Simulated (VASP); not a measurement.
Set up this calculation in VASP 6.6.1, as the native input.

```yaml
Task: work function
Functional: PBE
Dispersion: D3(BJ)
Potentials_or_basis: VASP PAW PBE potentials, release 64 (Ti_sv, N, Ag)
Cutoff: 520 eV
k_mesh: 13 × 13 × 1
Occupations: methfessel-paxton, width 0.1 eV
Spin: no spin polarisation
Dipole_correction: yes
Further_INCAR_settings: ALGO = Normal; EDIFF = 1e-06
```

The structure of Ti4Ag4N3 (an interface model) lies in POSCAR:

```
Ti4Ag4N3                                
1.0
    2.9749537400      0.0000000000      0.0000000000
   -1.4874769200      2.5763856000      0.0000000000
    0.0000000000      0.0000000000     29.0359352800
  Ti              N               Ag            
     4     3     4
Selective dynamics
Direct
     0.0000000000000000    0.0000000000000000    0.2066404899999981   F   F   F
     0.6666669999999968    0.3333330000000032    0.2869782066581282   T   T   T
     0.3333330000000032    0.6666669999999968    0.3726826897609715   T   T   T
     0.0000000000000000    0.0000000000000000    0.4528838001093740   T   T   T
     0.3333330000000032    0.6666669999999968    0.2451466668226565   T   T   T
     0.0000000000000000    0.0000000000000000    0.3299709391210209   T   T   T
     0.6666669999999968    0.3333330000000032    0.4146960360011214   T   T   T
     0.0000000000000000    0.0000000000000000    0.5437605299104016   T   T   T
     0.6666669999999968    0.3333330000000032    0.6238165743210777   T   T   T
     0.3333330000000032    0.6666669999999968    0.7028267120593191   T   T   T
     0.0000000000000000    0.0000000000000000    0.7826642431256366   T   T   T
```

The cell was built by a generator and needn't be a form met in nature.

These files were run (other wordings do the same):

INCAR

```
SYSTEM = Ti4Ag4N3
ALGO     = Normal         ! electronic algorithm
DIPOL    = 0.5 0.5 0.458
EDIFF    = 1E-6           ! SCF threshold, eV
ENCUT    = 520            ! plane-wave cutoff, eV
GGA      = PE             ! functional
IDIPOL   = 3            
ISIF     = 2              ! what is computed and relaxed
ISMEAR   = 1              ! smearing method
IVDW     = 12             ! dispersion correction
KPAR     = 4            
LASPH    = .TRUE.         ! aspherical terms in the spheres
LCHARG   = .TRUE.         ! write CHGCAR
LDIPOL   = .TRUE.       
LREAL    = .FALSE.        ! projectors in reciprocal space
LVACPOTAV= .TRUE.       
LVHAR    = .TRUE.       
LWAVE    = .FALSE.        ! write WAVECAR
NELM     = 60             ! most SCF steps
PREC     = Accurate       ! precision mode
SIGMA    = 0.1            ! smearing width, eV
```

KPOINTS

```
k-points
0
G
  13 13 1
  0 0 0
```

Potentials or basis: VASP PAW PBE potentials, release 64 (Ti_sv, N, Ag).

Run with:

```bash
$ cat potpaw_PBE.64/Ti_sv/POTCAR potpaw_PBE.64/N/POTCAR potpaw_PBE.64/Ag/POTCAR > POTCAR
$ mpirun -np 4 vasp_std > vasp.out
```

It gave:

```yaml
Largest_force: 0.019 eV/Å
Band_gap_on_the_k_mesh: none (metal or under the smearing width)
Dispersion_energy_per_atom: -0.455 eV
Work_function_of_the_upper_face: 4.24 eV
Work_function_of_the_lower_face: 4.65 eV
```

It took 3.7 min on 4 MPI ranks on Intel(R) Xeon(R) 6975P-C (Granite Rapids) (shared host), peak memory 0.51 GiB a rank.
